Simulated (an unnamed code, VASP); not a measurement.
# Cross-check of SiMo16 (Si/Mo(110)) between VASP and the unnamed code, part 2 of 3

One calculation is typed for both programs; each brings its own data sets. How far apart do they land? Of the first pair: The cell is taken from a series of runs on this material, whose earlier steps may have relaxed, scaled, displaced or heated it; both programs get it as it stands.

VASP 6.6.1 and the unnamed code.

So far: The starting structure; the unnamed code: single point, PBE, pair 1.

### 3. VASP: single point, PBE, pair 1

Level of this step: PBE; plane waves and PAW (Mo_sv, Si) (VASP).

The same cell, functional, mesh and smearing now go to VASP, with its own data sets.

Lines of VASP's logs that name or quote its potential files are left out.

Input file INCAR:

```
SYSTEM = SiMo16
PREC = Accurate
ENCUT = 400
EDIFF = 1E-06
NELM = 120
ISMEAR = -1
SIGMA = 0.1
LREAL = .FALSE.
ALGO = Normal
GGA = PE
NBANDS = 141
LASPH = .TRUE.
LORBIT = 11
LWAVE = .FALSE.
LCHARG = .FALSE.
ISIF = 2
LDIPOL = .TRUE.
IDIPOL = 3
DIPOL = 0.5 0.5 0.466
LVHAR = .TRUE.
GGA_COMPAT = .FALSE.
NELMDL = -8
KPAR = 4
```

Input file POSCAR:

```
SiMo16
1.0
    4.4547727215     -3.1500000000      0.0000000000
    4.4547727215      3.1500000000      0.0000000000
    0.0000000000      0.0000000000     24.9759945711
Mo Si
16 1
Direct
    0.0000000000      0.0000000000      0.3203075648
    0.2500000000      0.2500000000      0.4094886525
    0.0000000000      0.0000000000      0.4993665527
    0.2454840793      0.2454840793      0.5883095491
    0.0000000000      0.5000000000      0.3203075648
    0.2500000000      0.7500000000      0.4094886525
    0.0000000000      0.5000000000      0.4998989289
    0.2601760836      0.7398239164      0.5855974198
    0.5000000000      0.0000000000      0.3203075648
    0.7500000000      0.2500000000      0.4094886525
    0.5000000000      0.0000000000      0.4998989289
    0.7398239164      0.2601760836      0.5855974198
    0.5000000000      0.5000000000      0.3203075648
    0.7500000000      0.7500000000      0.4094886525
    0.5000000000      0.5000000000      0.4984800758
    0.7545159207      0.7545159207      0.5883095491
    0.0000000000      0.0000000000      0.6578382959
```

Input file KPOINTS:

```
Automatic mesh
0
Gamma
6 6 1
0 0 0
```

PAW data sets: Mo_sv and Si (PBE family, release 64).

Launch:

```
mpirun -np 4 vasp_std
```

Numbers of over 12 decimals in the logs are rounded to 6 here.

The program printed:

```text
[banner, memory and clock lines left out]
running    4 mpi-ranks, on    1 nodes
 distrk:  each k-point on    1 cores,    4 groups
 distr:  one band on    1 cores,    1 groups

 POSCAR found type information on POSCAR MoSi
 POSCAR found :  2 types and      17 ions
|                                                                             |
|               ----> ADVICE to this user running VASP <----                  |
|                                                                             |
|     You have a (more or less) 'large supercell' and for larger cells it     |
|     might be more efficient to use real-space projection operators.         |
|     Therefore, try LREAL= Auto in the INCAR file.                           |
|     Mind: For very accurate calculation, you might also keep the            |
|     reciprocal projection scheme (i.e. LREAL=.FALSE.).                      |
|                                                                             |

 LDA part: xc-table for (Slater+PW92), standard interpolation
 POSCAR, INCAR and KPOINTS ok, starting setup
 FFT: planning ... GRIDC
 FFT: planning ... GRID_SOFT
 FFT: planning ... GRID
 WAVECAR not read
 entering main loop
       N       E                     dE             d eps       ncg     rms          rms(c)
DAV:   1     0.206977267533E+04    0.20698E+04   -0.13234E+05  4938   0.121E+03
DAV:   2    -0.992860815453E+02   -0.21691E+04   -0.21027E+04  4181   0.407E+02
DAV:   3    -0.180988058387E+03   -0.81702E+02   -0.77945E+02  4804   0.660E+01
DAV:   4    -0.184341667255E+03   -0.33536E+01   -0.32788E+01  4828   0.989E+00
DAV:   5    -0.184474016726E+03   -0.13235E+00   -0.13128E+00  4940   0.163E+00
DAV:   6    -0.184479521042E+03   -0.55043E-02   -0.54802E-02  4852   0.296E-01
DAV:   7    -0.184479873852E+03   -0.35281E-03   -0.35188E-03  4332   0.616E-02
DAV:   8    -0.184479900275E+03   -0.26424E-04   -0.26373E-04  4252   0.144E-02    0.534E+01
DAV:   9    -0.206753142208E+03   -0.22273E+02   -0.98442E+01  4948   0.358E+01    0.395E+01
DAV:  10    -0.446365464109E+03   -0.23961E+03   -0.24610E+03  5242   0.742E+01    0.857E+01
DAV:  11    -0.254517308428E+03    0.19185E+03   -0.43336E+02  4607   0.402E+01    0.450E+01
DAV:  12    -0.174236936737E+03    0.80280E+02   -0.22390E+02  5124   0.237E+01    0.176E+01
DAV:  13    -0.171337987640E+03    0.28989E+01   -0.78524E+01  4676   0.145E+01    0.958E+00
DAV:  14    -0.172828336915E+03   -0.14903E+01   -0.15368E+01  4708   0.839E+00    0.987E+00
[...]
DAV:  35    -0.171585487105E+03   -0.35261E-04   -0.18215E-06  2996   0.425E-03    0.470E-03
DAV:  36    -0.171585525892E+03   -0.38787E-04   -0.34873E-06  3036   0.412E-03    0.193E-03
DAV:  37    -0.171585543628E+03   -0.17737E-04   -0.98269E-07  2844   0.200E-03    0.145E-03
DAV:  38    -0.171585553503E+03   -0.98744E-05   -0.50899E-07  2700   0.135E-03    0.199E-03
DAV:  39    -0.171585558649E+03   -0.51462E-05   -0.23747E-07  2452   0.916E-04    0.878E-04
DAV:  40    -0.171585560162E+03   -0.15133E-05   -0.10544E-07  2236   0.655E-04    0.617E-04
DAV:  41    -0.171585561272E+03   -0.11099E-05   -0.86190E-08  2348   0.554E-04    0.461E-04
DAV:  42    -0.171585561628E+03   -0.35530E-06   -0.40017E-08  2164   0.334E-04
   1 F= -.17158556E+03 E0= -.17137386E+03  d E =-.423407E+00
```

Parts of OUTCAR (step 3):

```text
ion  position               nearest neighbor table
   1  0.000  0.000  0.320-   5 2.73   9 2.73   5 2.73   9 2.73   6 2.73  10 2.73  13 3.15  13 3.15
                             2 3.15  14 3.15
   2  0.250  0.250  0.409-   6 2.73  10 2.73   6 2.73  10 2.73   9 2.73   5 2.73   7 2.75  11 2.75
                            15 3.15  14 3.15  14 3.15  13 3.15   1 3.15   3 3.16
   3  0.000  0.000  0.499-   8 2.71  12 2.71  11 2.73   7 2.73   7 2.73  11 2.73   6 2.74  10 2.74
                             4 3.12  16 3.12  15 3.15  15 3.15  14 3.16   2 3.16
   4  0.245  0.245  0.588-   7 2.71  11 2.71   8 2.73  12 2.73   8 2.73  12 2.73  17 2.79   3 3.12
                            16 3.15  16 3.15  15 3.19
   5  0.000  0.500  0.320-   1 2.73  13 2.73   1 2.73  13 2.73   2 2.73  14 2.73   9 3.15   9 3.15
                             6 3.15  10 3.15
   6  0.250  0.750  0.409-  15 2.72  14 2.73   2 2.73   2 2.73  14 2.73   1 2.73  13 2.73   3 2.74
                            10 3.15  10 3.15   9 3.15   5 3.15  11 3.17   7 3.17
   7  0.000  0.500  0.500-   4 2.71  16 2.71   3 2.73   3 2.73  15 2.73  15 2.73   2 2.75  14 2.75
                            12 3.09   8 3.09  11 3.15  11 3.15   6 3.17  10 3.17
   8  0.260  0.740  0.586-  17 2.44  15 2.65   3 2.71  16 2.73   4 2.73   4 2.73  16 2.73  12 3.02
                            11 3.09   7 3.09  12 3.28
   9  0.500  0.000  0.320-   1 2.73  13 2.73  13 2.73   1 2.73   2 2.73  14 2.73   5 3.15   5 3.15
                             6 3.15  10 3.15
  10  0.750  0.250  0.409-  15 2.72  14 2.73   2 2.73  14 2.73   2 2.73   1 2.73  13 2.73   3 2.74
                             6 3.15   6 3.15   9 3.15   5 3.15  11 3.17   7 3.17
  11  0.500  0.000  0.500-   4 2.71  16 2.71   3 2.73   3 2.73  15 2.73  15 2.73   2 2.75  14 2.75
                            12 3.09   8 3.09   7 3.15   7 3.15   6 3.17  10 3.17
  12  0.740  0.260  0.586-  17 2.44  15 2.65   3 2.71  16 2.73   4 2.73   4 2.73  16 2.73   8 3.02
                             7 3.09  11 3.09   8 3.28
  13  0.500  0.500  0.320-   5 2.73   9 2.73   9 2.73   5 2.73   6 2.73  10 2.73   1 3.15   1 3.15
                             2 3.15  14 3.15
  14  0.750  0.750  0.409-   6 2.73  10 2.73  10 2.73   6 2.73   9 2.73   5 2.73   7 2.75  11 2.75
                            15 3.15   2 3.15   2 3.15  13 3.15   1 3.15   3 3.16
  15  0.500  0.500  0.498-   8 2.65  12 2.65  10 2.72   6 2.72  11 2.73   7 2.73  11 2.73   7 2.73
                             2 3.15  14 3.15   3 3.15   3 3.15   4 3.19  16 3.19
  16  0.755  0.755  0.588-   7 2.71  11 2.71   8 2.73  12 2.73   8 2.73  12 2.73  17 2.79   3 3.12
                             4 3.15   4 3.15  15 3.19
  17  0.000  0.000  0.658-   8 2.44  12 2.44   4 2.79  16 2.79

  LATTYP: Found a base centered orthorhombic cell.
 ALAT       =     6.3000000000
 B/A-ratio  =     1.4142135624
 C/A-ratio  =     3.9644435827

 Subroutine GETGRP returns: Found  4 space group operations
 (whereof  4 operations were pure point group operations)

The static configuration has the point symmetry C_2v.

 Found     13 irreducible k-points:

   k-points           NKPTS =     13   k-points in BZ     NKDIM =     13   number of bands    NBANDS=    141

   dimension x,y,z NGX =    36 NGY =   36 NGZ =  168
   dimension x,y,z NGXF=    72 NGYF=   72 NGZF=  336

   ENCUT  =  400.0 eV  29.40 Ry    5.42 a.u.   8.90  8.90 40.73*2*pi/ulx,y,z

   NELECT =     228.0000    total number of electrons

 k-points in reciprocal lattice and weights: Automatic mesh
   0.00000000  0.00000000  0.00000000       0.028
   0.16666667 -0.00000000  0.00000000       0.111
   0.33333333  0.00000000  0.00000000       0.111
   0.50000000 -0.00000000  0.00000000       0.056
   0.16666667  0.16666667  0.00000000       0.056
   0.33333333  0.16666667  0.00000000       0.111
   0.50000000  0.16666667  0.00000000       0.111
  -0.33333333  0.16666667  0.00000000       0.111
  -0.16666667  0.16666667  0.00000000       0.056
   0.33333333  0.33333333  0.00000000       0.056
   0.50000000  0.33333333  0.00000000       0.111
  -0.33333333  0.33333333  0.00000000       0.056
   0.50000000  0.50000000  0.00000000       0.028

 dipolmoment           0.000000      0.000000      0.047179 electrons x Angstroem

 average (electrostatic) potential at core
       1 -79.9271       2 -80.0914       3 -80.0658       4 -79.8889       5 -79.9049
       6 -80.0785       7 -79.9858       8 -79.7408       9 -79.9049      10 -80.0785
      11 -79.9858      12 -79.7408      13 -79.9291      14 -80.0914      15 -80.0013
      16 -79.8889      17 -87.0291

 E-fermi :   1.7655

 k-point     1 :       0.0000    0.0000    0.0000
  band No.  band energies     occupation
    ...
    104       0.8934      1.99967
    105       0.9069      1.99963
    106       1.1017      1.99738
    107       1.5832      1.72188
    108       1.7141      1.25156
    109       2.0735      0.08790
    110       2.2234      0.02033
    111       2.2583      0.01438
    112       2.2966      0.00982
    113       2.6503      0.00029
    ...

 k-point     2 :       0.1667   -0.0000    0.0000
  band No.  band energies     occupation
    ...
    105       0.8239      1.99984
    106       1.0091      1.99896
    107       1.2991      1.98133
    108       1.4390      1.92645
    109       1.6231      1.61208
    110       1.9221      0.34566
    111       2.0646      0.09570
    112       2.1972      0.02634
    113       2.3094      0.00865
    114       2.3843      0.00410
    ...

 k-point     3 :       0.3333    0.0000    0.0000
  band No.  band energies     occupation
    ...
    110       1.2165      1.99178
    111       1.3680      1.96312
    112       1.4593      1.91057
    113       1.5459      1.79980
    114       1.6358      1.57069
    115       2.0699      0.09096
    116       2.2392      0.01738
    117       2.2893      0.01057
    118       2.4704      0.00173
    119       2.6020      0.00047
    ...

  Total      -11.2548581     -9.2185042     -5.5790384      0.0000000      0.0000000      0.0000000
  in kB      -25.7253749    -21.0708545    -12.7520803      0.0000000      0.0000000      0.0000000
  external PRESSURE =     -19.8494366 kB  Pullay stress =       0.0000000 kB

  energy-cutoff  :      400.00
  volume of cell :      700.95
      direct lattice vectors                 reciprocal lattice vectors
     4.454772722 -3.150000000  0.000000000     0.112239172 -0.158730159  0.000000000
     4.454772722  3.150000000  0.000000000     0.112239172  0.158730159  0.000000000
     0.000000000  0.000000000 24.975994571     0.000000000  0.000000000  0.040038446

 POSITION                                       TOTAL-FORCE (eV/Angst)
 -----------------------------------------------------------------------------------
      0.00000      0.00000      8.00000         0.000000     -0.000000      0.445099
      2.22739      0.00000     10.22739        -0.065683     -0.000000     -0.537665
      0.00000      0.00000     12.47218         0.000000     -0.000000      0.002254
      2.18715      0.00000     14.69362         0.004090     -0.000000      0.025942
      2.22739      1.57500      8.00000         0.000000     -0.000000      0.528985
      4.45477      1.57500     10.22739         0.000000     -0.011662     -0.504458
      2.22739      1.57500     12.48547         0.000000     -0.000000      0.000635
      4.45477      1.51089     14.62588         0.000000     -0.007452      0.010435
      2.22739     -1.57500      8.00000         0.000000     -0.000000      0.528985
      4.45477     -1.57500     10.22739         0.000000      0.011662     -0.504458
      2.22739     -1.57500     12.48547         0.000000     -0.000000      0.000635
      4.45477     -1.51089     14.62588         0.000000      0.007452      0.010435
      4.45477      0.00000      8.00000         0.000000     -0.000000      0.479944
      6.68216      0.00000     10.22739         0.065683     -0.000000     -0.537665
      4.45477      0.00000     12.45004         0.000000     -0.000000     -0.003191
      6.72239      0.00000     14.69362        -0.004090     -0.000000      0.025942
      0.00000      0.00000     16.43017         0.000000     -0.000000      0.028146
 -----------------------------------------------------------------------------------
    total drift:                                0.000000      0.000000     -0.001191

  FREE ENERGIE OF THE ION-ELECTRON SYSTEM (eV)
  ---------------------------------------------------
  free  energy   TOTEN  =      -171.5855616275 eV

  energy  without entropy=     -171.1621542554  energy(sigma->0) =     -171.37385794

 vacuum level on the upper side and lower side of the slab         6.698         6.393

 total charge
# of ion       s       p       d       tot
------------------------------------------
    1        2.372   6.130   3.878  12.380
    2        2.378   6.200   3.902  12.480
    3        2.379   6.208   3.912  12.499
    4        2.365   6.148   3.881  12.393
    5        2.372   6.130   3.882  12.383
    6        2.379   6.200   3.912  12.491
    7        2.377   6.205   3.919  12.501
    8        2.382   6.181   3.956  12.519
    9        2.372   6.130   3.882  12.383
   10        2.379   6.200   3.912  12.491
   11        2.377   6.205   3.919  12.501
   12        2.382   6.181   3.956  12.519
   13        2.372   6.130   3.877  12.380
   14        2.378   6.200   3.902  12.480
   15        2.387   6.205   3.945  12.537
   16        2.365   6.148   3.881  12.393
   17        0.845   0.799   0.000   1.644
--------------------------------------------------
tot         38.858  99.600  62.516 200.973

[... 3 further parts left out ...]
```

### 4. Comparison

Known differences besides the potentials themselves: the cutoff is 420 eV in the unnamed code and 400 eV in VASP. Total energies have different zeros and are not compared.

The two programs side by side:

```tsv
quantity	unnamed code	VASP	difference
work function, lower of the two faces (eV)	4.63	4.63	0.00
work function, higher of the two faces (eV)	4.93	4.93	0.00
```

Forces on 8 of the 17 atoms, those with the largest forces and the largest differences (eV/Å; atoms numbered as in POSCAR):

```tsv
atom	unnamed code x, y, z	VASP x, y, z
Mo2	-0.066, 0.000, -0.536	-0.066, 0.000, -0.538
Mo5	0.000, 0.000, 0.553	0.000, 0.000, 0.529
Mo6	0.000, -0.012, -0.501	0.000, -0.012, -0.504
Mo9	0.000, 0.000, 0.553	0.000, 0.000, 0.529
Mo10	0.000, 0.012, -0.501	0.000, 0.012, -0.504
Mo13	0.000, 0.000, 0.505	0.000, 0.000, 0.480
Mo14	0.066, 0.000, -0.536	0.066, 0.000, -0.538
Si17	0.000, 0.000, 0.004	0.000, 0.000, 0.028
```

The forces differ by 9.7 meV/Å r.m.s., which is 4.8 % of the r.m.s. force of 0.202 eV/Å (both taken over all components). Where the cell holds vacuum, a pressure given here is an average over it and none of the material.

### 5. The unnamed code: relaxation, PBE

The two programs are compared at the cell with which this relaxation starts, whose forces are those of its first step.

The structure compared here is the start of the unnamed-code relaxation; VASP solves that cell, so the two are compared at the walk's first step.

Input file input.yaml:

```yaml
crystal:
  lattice:
    - [4.4547727215, -3.15, 0.0]
    - [4.4547727215, 3.15, 0.0]
    - [0.0, 0.0, 24.9759945711]
  atoms:
    - { symbol: Mo, position: [0.0, 0.0, 0.3203075648] }
    - { symbol: Mo, position: [0.25, 0.25, 0.4094886525] }
    - { symbol: Mo, position: [0.0, 0.0, 0.4986697401] }
    - { symbol: Mo, position: [0.25, 0.25, 0.5878508277] }
    - { symbol: Mo, position: [0.0, 0.5, 0.3203075648] }
    - { symbol: Mo, position: [0.25, 0.75, 0.4094886525] }
    - { symbol: Mo, position: [0.0, 0.5, 0.4986697401] }
    - { symbol: Mo, position: [0.25, 0.75, 0.5878508277] }
    - { symbol: Mo, position: [0.5, 0.0, 0.3203075648] }
    - { symbol: Mo, position: [0.75, 0.25, 0.4094886525] }
    - { symbol: Mo, position: [0.5, 0.0, 0.4986697401] }
    - { symbol: Mo, position: [0.75, 0.25, 0.5878508277] }
    - { symbol: Mo, position: [0.5, 0.5, 0.3203075648] }
    - { symbol: Mo, position: [0.75, 0.75, 0.4094886525] }
    - { symbol: Mo, position: [0.5, 0.5, 0.4986697401] }
    - { symbol: Mo, position: [0.75, 0.75, 0.5878508277] }
    - { symbol: Si, position: [0.0, 0.0, 0.6796924352] }
kpoints:
  mp_grid: { grid: [6, 6, 1] }
hamiltonian:
  xc: pbe
scf:
  occupations: { method: fermi_dirac, width: 0.1 }
efield:
  axis: 3
  dipole_correction: true
  ramp_width: 0.05
relax:
  f_tol: 0.02
  max_steps: 60
  constraints: [{ sites: [0, 1, 4, 5, 8, 9, 12, 13] }]
output:
  write_potential: true
  write_density: true
  volumetric_format: npy
```

Launch:

```
dft run input.yaml --threads 4 --pin off --max-ram 8192MiB --backend cpu --events-out ev --progress --plain --runs-dir out
```

The program printed:

```text
[...]
Crystal: 17 atoms, lattice volume = 700.953 Å³
Basis set: ecut = 420 eV, 13683 PW (Γ), exchange–correlation on 80×80×360 points (8 copies of the dense FFT grid, shifted against one another)
Bands: 137, of which v1, the nominal top of the filled ones, is band 114 counted from 1 (113 counted from 0)
Symmetry: 4 space group operations
[...]
k-points: 13 of 36
[...]
- { symbol: Mo, position: [0.250000, 0.75, 0.409489] }
    - { symbol: Mo, position: [-2.7755575615628914e-17, 0.5, 0.499899] }
    - { symbol: Mo, position: [0.260176, 0.739824, 0.585597] }
[...]
- { symbol: Mo, position: [0.500000, 0.500000, 0.3203075648] }
    - { symbol: Mo, position: [0.75, 0.75, 0.409489] }
    - { symbol: Mo, position: [0.500000, 0.500000, 0.498480] }
    - { symbol: Mo, position: [0.754516, 0.754516, 0.588310] }
    - { symbol: Si, position: [3.40080073278956e-18, 3.4008007327895523e-18, 0.657838] }
[key lines of the parts left out:]
Fermi energy:    4.804320 eV
Dipole field:    D = -0.012004 V/Å  (p = -0.046501 e·Å, saw-weighted, corrected)
Work function:   Φ+ = 4.9296 eV   Φ− = 4.6297 eV
```

The job ended after 2 min (4 threads of Intel Xeon Platinum 8375C at 2.90GHz (Ice Lake), shared host; peak memory 2.4 GiB).

[end of part 2 of 3]

[Lines on the potential files, build, host, timing and source positions are cut from VASP's logs without a mark.]

[Logs are printed without paths, hosts, clocks, repeated set-up lines and the standing remarks that a program may print on its own settings, such as how far it seeks lower states.]

[Hosts, paths, dates, database ids (printed as entryN), source tags and the programs' standing remarks are cut or masked in the printed files.]

[VASP runs that did not converge can be left out without a line of their own.]
